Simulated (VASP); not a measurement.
Computed with PBE GGA, VASP's PBE PAW potentials (set 64) (plane waves; VASP).

VASP ran on this input.

### INCAR
```
SYSTEM  =  TiSi2
PREC  =  Accurate; ENCUT  =  300; LREAL  =  .False.
LASPH  =  .True.
EDIFF  =  1E-6; NELM  =  100; ALGO  =  Normal
LMAXMIX  =  4
ISMEAR  =  1; SIGMA  =  0.05
GGA  =  PE
ISIF  =  2
LWAVE  =  .False.; LCHARG  =  .False.
```

KPOINTS:
```
kpoints
0
gamma
  9 9 9
0 0 0
```

POSCAR:
```
TiSi2
7.0718750
  0.2526650994  -0.9675537251   0.0000000000
  0.2526650994   0.9675537251   0.0000000000
  0.0000000000   0.0000000000   0.5103345294
Ti Si
2 4
direct
  0.8968800000   0.1031200000   0.7500000000
  0.1031200000   0.8968800000   0.2500000000
  0.5582500000   0.4417500000   0.7500000000
  0.4417500000   0.5582500000   0.2500000000
  0.2496900000   0.7503100000   0.7500000000
  0.7503100000   0.2496900000   0.2500000000
```

POTCAR, in this order: Ti_sv Si (PBE.64 set). Program: vasp_std.

Output of the run:

### OUTCAR
```
 ion  position               nearest neighbor table
   1  0.897  0.103  0.750-   4 2.61   4 2.61   4 2.61   4 2.61   5 2.69   5 2.69   6 2.70   6 2.70
                             3 2.84   3 2.84
   2  0.103  0.897  0.250-   3 2.61   3 2.61   3 2.61   3 2.61   6 2.69   6 2.69   5 2.70   5 2.70
                             4 2.84   4 2.84
   3  0.558  0.442  0.750-   4 2.41   4 2.41   2 2.61   2 2.61   2 2.61   2 2.61   1 2.84   1 2.84
  LATTYP: Found a base centered orthorhombic cell.
 ALAT       =     3.5736320000
 B/A-ratio  =     3.8293920583
 C/A-ratio  =     1.0099030902
 Subroutine PRICEL returns:
 Original cell was already a primitive cell.
 Subroutine GETGRP returns: Found  8 space group operations
The static configuration has the point symmetry C_2h.
 The point group associated with its full space group is D_2h.
The dynamic configuration has the point symmetry C_2h.
 Subroutine INISYM returns: Found  8 space group operations
 Subroutine IBZKPT returns following result:
 Found    125 irreducible k-points:

 Following reciprocal coordinates:
            Coordinates               Weight
  0.000000  0.000000  0.000000      1.000000
  0.111111  0.000000  0.000000      4.000000
  0.222222  0.000000  0.000000      4.000000
...
```

OSZICAR:
```
       N       E                     dE             d eps       ncg     rms          rms(c)
DAV:   1     0.295169478525E+03    0.29517E+03   -0.14533E+04  6128   0.122E+03
DAV:   2    -0.458956230268E+01   -0.29976E+03   -0.29702E+03  6224   0.394E+02
DAV:   3    -0.422128137314E+02   -0.37623E+02   -0.37297E+02 10808   0.116E+02
DAV:   4    -0.446800292522E+02   -0.24672E+01   -0.24610E+01  8056   0.275E+01
DAV:   5    -0.448286070260E+02   -0.14858E+00   -0.14856E+00  9584   0.608E+00    0.181E+01
DAV:   6    -0.417736369078E+02    0.30550E+01   -0.56285E+01  8592   0.506E+01    0.813E+00
DAV:   7    -0.408070420846E+02    0.96659E+00   -0.15615E+01  8256   0.259E+01    0.521E+00
DAV:   8    -0.407061451379E+02    0.10090E+00   -0.12807E+00  8288   0.798E+00    0.930E-01
DAV:   9    -0.406994221367E+02    0.67230E-02   -0.88918E-02  8560   0.224E+00    0.537E-01
DAV:  10    -0.406997648972E+02   -0.34276E-03   -0.57313E-03  8496   0.563E-01    0.161E-01
DAV:  11    -0.406997547686E+02    0.10129E-04   -0.85943E-04  8488   0.192E-01    0.262E-02
DAV:  12    -0.406997545346E+02    0.23393E-06   -0.15588E-04  8560   0.854E-02    0.163E-02
DAV:  13    -0.406997502651E+02    0.42696E-05   -0.28964E-05  8496   0.404E-02    0.219E-03
DAV:  14    -0.406997500159E+02    0.24915E-06   -0.49600E-07  5696   0.518E-03
   1 F= -.40699750E+02 E0= -.40699732E+02  d E =-.547815E-04
```

### OUTCAR
```
------------------------ aborting loop because EDIFF is reached ----------------------------------------
  FORCE on cell =-STRESS in cart. coord.  units (eV):
  Direction    XX          YY          ZZ          XY          YZ          ZX
  --------------------------------------------------------------------------------------
  Total       -1.9482486     -1.5862364     -2.0715164      0.0000000     -0.0000000      0.0000000
  in kB      -35.3708857    -28.7984730    -37.6088389      0.0000000     -0.0000000      0.0000000
  external PRESSURE =     -33.9260658 kB  Pullay stress =       0.0000000 kB
  volume of cell :       88.25
      direct lattice vectors                 reciprocal lattice vectors
     1.786816000 -6.842419000  0.000000000     0.279827358 -0.073073572  0.000000000
     1.786816000  6.842419000  0.000000000     0.279827358  0.073073572  0.000000000
     0.000000000  0.000000000  3.609022000     0.000000000  0.000000000  0.277083376
 POSITION                                       TOTAL-FORCE (eV/Angst)
 -----------------------------------------------------------------------------------
      1.78682     -5.43124      2.70677         0.000000      0.075529      0.000000
      1.78682      5.43124      0.90226         0.000000     -0.075529     -0.000000
      1.78682     -0.79714      2.70677         0.000000     -0.057741     -0.000000
      1.78682      0.79714      0.90226         0.000000      0.057741     -0.000000
      1.78682      3.42545      2.70677         0.000000     -0.008547     -0.000000
      1.78682     -3.42545      0.90226         0.000000      0.008547     -0.000000
 -----------------------------------------------------------------------------------
    total drift:                                0.000000     -0.000000     -0.000000
  FREE ENERGIE OF THE ION-ELECTRON SYSTEM (eV)
  ---------------------------------------------------
  free  energy   TOTEN  =       -40.6997500159 eV

  energy  without entropy=      -40.6996952344  energy(sigma->0) =      -40.69973176
```
(Selected blocks of OUTCAR.)

At this cut-off the stress carries a Pulay error, which pulls relaxed volumes low.

The structure comes from a computed database's TiSi2 entry; how it stands against other phases isn't given here. The cell was not relaxed at this level.
